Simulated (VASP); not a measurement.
VASP ran on this input.

File POSCAR:
```
Tm
1
    1.7700000000    -3.0657300000     0.0000000000
    1.7700000000     3.0657300000     0.0000000000
    0.0000000000     0.0000000000     5.5500000000
Tm
2
Direct
  0.3590766405   0.7087199697   0.2500000000
  0.6666670000   0.3333330000   0.7500000000
```

**KPOINTS**
```
Automatic mesh
0
Gamma
9 9 5
0 0 0
```

### INCAR
```
SYSTEM = Tm
PREC = Accurate
ENCUT = 400
EDIFF = 1E-6
NELM = 100
ALGO = Normal
LREAL = .FALSE.
LASPH = .TRUE.
ISMEAR = 1
SIGMA = 0.1
GGA = PE
LMAXMIX = 6
LWAVE = .FALSE.
LCHARG = .FALSE.
ISIF = 2
IBRION = 2
NSW = 40
EDIFFG = 0.01
```

POTCAR, in this order: Tm_3 (PBE.64 set). Program: vasp_std.

The resulting files:

standard output:
```
 POSCAR found type information on POSCAR Tm
 POSCAR found :  1 types and       2 ions
 Reading from existing POTCAR
 Reading from existing POTCAR
 LDA part: xc-table for (Slater+PW92), standard interpolation
 POSCAR, INCAR and KPOINTS ok, starting setup
 WAVECAR not read
 entering main loop
       N       E                     dE             d eps       ncg     rms          rms(c)
DAV:   1     0.535371133107E+02    0.53537E+02   -0.75212E+03  3222   0.109E+03
DAV:   2    -0.511909499701E+01   -0.58656E+02   -0.57566E+02  3408   0.347E+02
DAV:   3    -0.882242597883E+01   -0.37033E+01   -0.34493E+01  5265   0.549E+01
DAV:   4    -0.892569769948E+01   -0.10327E+00   -0.97477E-01  5097   0.740E+00
DAV:   5    -0.892688356486E+01   -0.11859E-02   -0.11849E-02  4518   0.682E-01    0.239E+01
DAV:   6    -0.892218587168E+01    0.46977E-02   -0.32997E-02  5072   0.217E+00    0.142E+01
DAV:   7    -0.893545216848E+01   -0.13266E-01   -0.57620E-02  4900   0.279E+00    0.377E-01
DAV:   8    -0.893521633651E+01    0.23583E-03   -0.32928E-03  4208   0.516E-01    0.914E-02
DAV:   9    -0.893523145846E+01   -0.15122E-04   -0.25527E-04  5239   0.169E-01    0.300E-02
DAV:  10    -0.893522438192E+01    0.70765E-05   -0.28146E-05  4676   0.480E-02    0.379E-02
DAV:  11    -0.893522502053E+01   -0.63862E-06   -0.27215E-06  3559   0.165E-02
   1 F= -.89352250E+01 E0= -.89349650E+01  d E =-.893523E+01
 curvature:   0.00 expect dE= 0.000E+00 dE for cont linesearch  0.000E+00
 trial: gam= 0.00000 g(F)=  0.399E-02 g(S)=  0.000E+00 ort = 0.000E+00 (trialstep = 0.100E+01)
 search vector abs. value=  0.399E-02
 bond charge predicted
       N       E                     dE             d eps       ncg     rms          rms(c)
DAV:   1    -0.893607444095E+01   -0.85006E-03   -0.30838E-01  4287   0.730E+00    0.812E-02
DAV:   2    -0.893885494270E+01   -0.27805E-02   -0.28088E-02  3464   0.156E+00    0.491E-02
DAV:   3    -0.893892121576E+01   -0.66273E-04   -0.75211E-04  5190   0.313E-01    0.400E-02
DAV:   4    -0.893891536328E+01    0.58525E-05   -0.38081E-05  4525   0.124E-01    0.161E-02
DAV:   5    -0.893891668361E+01   -0.13203E-05   -0.58896E-06  3939   0.364E-02    0.537E-03
DAV:   6    -0.893891627313E+01    0.41048E-06   -0.12200E-06  1959   0.255E-02
   2 F= -.89389163E+01 E0= -.89386840E+01  d E =-.369125E-02
 ZBRENT: can't locate minimum, use default step
 trial-energy change:   -0.003691  1 .order   -0.003675   -0.003990   -0.003360
 step:   4.0000(harm=  6.3357)  dis= 0.03564  next Energy=    -8.944910 (dE=-0.968E-02)
 bond charge predicted
       N       E                     dE             d eps       ncg     rms          rms(c)
DAV:   1    -0.892112453012E+01    0.17792E-01   -0.27801E+00  4306   0.219E+01    0.242E-01
DAV:   2    -0.894584771957E+01   -0.24723E-01   -0.24967E-01  3437   0.469E+00    0.140E-01
DAV:   3    -0.894644214078E+01   -0.59442E-03   -0.67541E-03  5200   0.936E-01    0.115E-01
DAV:   4    -0.894639110634E+01    0.51034E-04   -0.28477E-04  4645   0.331E-01    0.519E-02
DAV:   5    -0.894640211771E+01   -0.11011E-04   -0.64267E-05  5137   0.135E-01    0.161E-02
DAV:   6    -0.894639961349E+01    0.25042E-05   -0.10667E-05  4426   0.641E-02    0.384E-03
DAV:   7    -0.894639967366E+01   -0.60176E-07   -0.54299E-07  1869   0.861E-03
   3 F= -.89463997E+01 E0= -.89462961E+01  d E =-.111747E-01
 curvature:  -2.56 expect dE=-0.162E-02 dE for cont linesearch -0.161E-02
 trial: gam=-0.23844 g(F)=  0.634E-03 g(S)=  0.000E+00 ort = 0.159E-02 (trialstep = 0.160E+01)
 search vector abs. value=  0.105E-03
 reached required accuracy - stopping structural energy minimisation
```

**OUTCAR**
```
------------------------ aborting loop because EDIFF is reached ----------------------------------------
  FORCE on cell =-STRESS in cart. coord.  units (eV):
  Direction    XX          YY          ZZ          XY          YZ          ZX
  --------------------------------------------------------------------------------------
  Total        0.2361351      0.1862665      0.0047984      0.0678770      0.0000000      0.0000000
  in kB        6.2811759      4.9546757      0.1276363      1.8055239      0.0000000      0.0000000
  external PRESSURE =       3.7878293 kB  Pullay stress =       0.0000000 kB
  volume of cell :       60.23
      direct lattice vectors                 reciprocal lattice vectors
     1.770000000 -3.065730000  0.000000000     0.282485876 -0.163093293  0.000000000
     1.770000000  3.065730000  0.000000000     0.282485876  0.163093293  0.000000000
     0.000000000  0.000000000  5.550000000     0.000000000  0.000000000  0.180180180
 POSITION                                       TOTAL-FORCE (eV/Angst)
 -----------------------------------------------------------------------------------
      1.85436      1.05548      1.38750        -0.076140     -0.027884      0.000000
      1.80564     -1.00548      4.16250         0.076140      0.027884     -0.000000
 -----------------------------------------------------------------------------------
    total drift:                               -0.000000     -0.000005     -0.000000
  FREE ENERGIE OF THE ION-ELECTRON SYSTEM (eV)
  ---------------------------------------------------
  free  energy   TOTEN  =        -8.9463996737 eV

  energy  without entropy=       -8.9460889771  energy(sigma->0) =       -8.94629611

 reached required accuracy - stopping structural energy minimisation
```
(Selected blocks of OUTCAR.)

**Question.** Read the log: what went wrong, and how is it fixed?

**Answer.** The cause: EDIFFG is positive, so the stop tests the energy change and not the forces. The run ends without an error. Against the sound run, the energy per atom (σ→0) rises by 0.001 eV/atom; the pressure goes up by 0.01 GPa; the largest force goes up by 0.073 eV/Å. To mend it, set EDIFFG = -0.01.

The mended run (PBE GGA, plane waves, VASP's PBE PAW potentials (set 64)) converges, and its OSZICAR ends with
```
   5 F= -.89484890E+01 E0= -.89484700E+01  d E =-.132640E-01
```

The compound is Tm in the hcp structure. In the starting cell atoms are displaced from their ideal sites. The 4f electrons are frozen in the core of the lanthanide potential, so 4f levels, which can set the real gap, and their magnetism are missing.
